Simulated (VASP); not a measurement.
Calculation: PBE GGA, VASP's PBE PAW potentials (set 64) (plane waves; VASP).

VASP input:

File POSCAR:
```
HgSe
1
    0.0000000000     3.0400000000     3.0400000000
    3.0400000000     0.0000000000     3.0400000000
    3.0400000000     3.0400000000     0.0000000000
Hg Se
1 1
Direct
  0.0000000000   0.0000000000   0.0000000000
  0.2500000000   0.2500000000   0.2500000000
```

### INCAR
```
ALGO = Normal   # blocked Davidson
NELM = 100   # most electronic steps
ENCUT = 400
LMAXMIX = 6   # l cut-off of mixed one-centre charges
LASPH = T
EDIFF = 1E-6   # SCF stop (eV)
SYSTEM = HgSe
SIGMA = 0.05   # width (eV)
ISMEAR = 0
PREC = Accurate
ISIF = 2   # forces and stress, cell fixed
LWAVE = F
LCHARG = F
LREAL = F   # projection in real space or not
GGA = PE   # PBE
```

**KPOINTS**
```
Automatic mesh
0
Gamma
7 7 7
0 0 0
```

POTCAR, in this order: Hg Se (PBE.64 set). Program: vasp_std.

What VASP printed:

OSZICAR:
```
       N       E                     dE             d eps       ncg     rms          rms(c)
DAV:   1     0.946166566585E+02    0.94617E+02   -0.74899E+03   528   0.994E+02
DAV:   2    -0.516926196498E+00   -0.95134E+02   -0.90206E+02   605   0.253E+02
DAV:   3    -0.429942756390E+01   -0.37825E+01   -0.37696E+01   635   0.518E+01
DAV:   4    -0.431693970113E+01   -0.17512E-01   -0.17510E-01   550   0.369E+00
DAV:   5    -0.431703984483E+01   -0.10014E-03   -0.10014E-03   610   0.261E-01    0.847E+00
DAV:   6    -0.402013749017E+01    0.29690E+00   -0.61933E-01   747   0.122E+01    0.644E+00
DAV:   7    -0.400909553647E+01    0.11042E-01   -0.14052E-01   570   0.314E+00    0.275E+00
DAV:   8    -0.400821704370E+01    0.87849E-03   -0.18318E-02   535   0.197E+00    0.236E-01
DAV:   9    -0.400803712592E+01    0.17992E-03   -0.22758E-03   610   0.765E-01    0.983E-02
DAV:  10    -0.400803856676E+01   -0.14408E-05   -0.20030E-04   530   0.213E-01    0.322E-02
DAV:  11    -0.400805438272E+01   -0.15816E-04   -0.51190E-05   545   0.820E-02    0.149E-02
DAV:  12    -0.400805233479E+01    0.20479E-05   -0.13215E-05   595   0.584E-02    0.529E-03
DAV:  13    -0.400805259945E+01   -0.26465E-06   -0.14429E-06   447   0.815E-03
   1 F= -.40080526E+01 E0= -.40079402E+01  d E =-.224872E-03
```

OUTCAR:
```
------------------------ aborting loop because EDIFF is reached ----------------------------------------
  FORCE on cell =-STRESS in cart. coord.  units (eV):
  Direction    XX          YY          ZZ          XY          YZ          ZX
  --------------------------------------------------------------------------------------
  Total        1.7358171      1.7358171      1.7358171      0.0000000      0.0000000     -0.0000000
  in kB       49.4952809     49.4952809     49.4952809      0.0000000      0.0000000     -0.0000000
  external PRESSURE =      49.4952809 kB  Pullay stress =       0.0000000 kB
  volume of cell :       56.19
      direct lattice vectors                 reciprocal lattice vectors
     0.000000000  3.040000000  3.040000000    -0.164473684  0.164473684  0.164473684
     3.040000000  0.000000000  3.040000000     0.164473684 -0.164473684  0.164473684
     3.040000000  3.040000000  0.000000000     0.164473684  0.164473684 -0.164473684
  FREE ENERGIE OF THE ION-ELECTRON SYSTEM (eV)
  ---------------------------------------------------
  free  energy   TOTEN  =        -4.0080525994 eV

  energy  without entropy=       -4.0078277273  energy(sigma->0) =       -4.00794016
```
(Selected blocks of OUTCAR.)

The compound is HgSe in the zinc blende structure. The cell was not relaxed at this level.
